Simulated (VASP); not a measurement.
Given:

```
CELL_PARAMETERS angstrom
      1.41998    -2.45948     0.00000
      1.41998     2.45948     0.00000
      0.00000     0.00000    12.69331
ATOMIC_POSITIONS crystal
  Al 0.33333 0.66667 0.75000
  Al 0.66667 0.33333 0.25000
  Cr 0.33333 0.66667 0.08459
  Cr 0.66667 0.33333 0.58459
  Cr 0.66667 0.33333 0.91541
  Cr 0.33333 0.66667 0.41541
  C  0.00000 0.00000 0.00000
  C  0.00000 0.00000 0.50000
```

Computed with PBE GGA, VASP's PBE PAW potentials (set 64) (plane waves; VASP). Run with 520 eV cut-off, 14×14×3 Γ-centred mesh, tetrahedra with Blöchl corrections, potentials Al Cr_pv C.

Q: Tabulate the total density of states up to the Fermi level (states/eV per cell) against energy (eV; zero at the valence-band maximum or, without a gap, the Fermi level).

A: 
```
E (eV) | DOS (states/eV)
    -9.93 |  0.00
    -9.66 |  0.00
    -9.48 |  0.06
    -9.21 | # 0.30
    -9.04 | # 0.41
    -8.77 | # 0.71
    -8.59 | # 0.71
    -8.32 | # 0.73
    -8.14 | # 0.74
    -7.87 | # 0.77
    -7.69 | # 0.79
    -7.42 | # 0.85
    -7.16 | ## 1.08
    -6.98 | ### 1.70
    -6.71 | ###### 3.70
    -6.53 | ##### 2.85
    -6.26 | #### 2.39
    -6.08 | #### 2.50
    -5.81 | ###### 3.30
    -5.63 | #### 2.41
    -5.37 | ###### 3.33
    -5.19 | ##### 2.88
    -4.92 | ######## 4.93
    -4.74 | ########### 6.27
    -4.47 | ############ 7.05
    -4.20 | ######## 4.69
    -4.03 | ################ 9.53
    -3.76 | # 0.77
    -3.58 | # 0.57
    -3.31 | ## 1.00
    -3.13 | ## 1.45
    -2.86 | ######### 5.40
    -2.68 | ############### 8.65
    -2.42 | ########## 5.83
    -2.24 | ############# 7.71
    -1.97 | ################# 10.3
    -1.70 | ##### 3.20
    -1.52 | ###### 3.61
    -1.25 | ##### 2.83
    -1.07 | ###### 3.81
    -0.81 | ########## 5.73
    -0.63 | ######## 4.75
    -0.36 | ######## 4.92
    -0.18 | ############# 7.83
```
Within 2 eV below the Fermi level the largest weight inside VASP's projection spheres is Cr d.

The compound is AlCr2C in the sg194 structure. It was relaxed first. The run is not spin-polarised, so no magnetic state was tried.
